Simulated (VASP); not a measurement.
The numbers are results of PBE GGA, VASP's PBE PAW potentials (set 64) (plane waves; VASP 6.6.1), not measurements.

VASP input:

File KPOINTS:
```
Automatic mesh
0
Gamma
6 6 6
0 0 0
```

**POSCAR**
```
TlBr
4.0476630
  0.9999999292   0.0000000000   0.0000000000
  0.0000000000   0.9999999292   0.0000000000
  0.0000000000   0.0000000000   0.9999999292
Tl Br
1 1
Cart
  0.0000000000   0.0000000000   0.0000000000
  0.4999999646   0.4999999646   0.4999999646
```

### INCAR
```
SYSTEM = TlBr
PREC = Accurate
ENCUT = 520
EDIFF = 1E-6
NELM = 100
ALGO = Normal
LREAL = .FALSE.
LASPH = .TRUE.
ISMEAR = 0
SIGMA = 0.05
GGA = PE
LMAXMIX = 4
LWAVE = .FALSE.
LCHARG = .TRUE.
```

POTCAR, in this order: Tl_d Br (PBE.64 set). Program: vasp_std.

Task: What will the output report for the number of irreducible k-points (NKPTS), largest plane-wave count, number of space-group operations, FFT grid (NGX, NGY, NGZ)?

Result: 
```yaml
number of irreducible k-points (NKPTS): 20
largest_plane_wave_count: 1804
number_of_space_group_operations: 48
FFT grid (NGX, NGY, NGZ): 30 × 30 × 30
```

The compound is TlBr in the CsCl type structure. It was relaxed first.
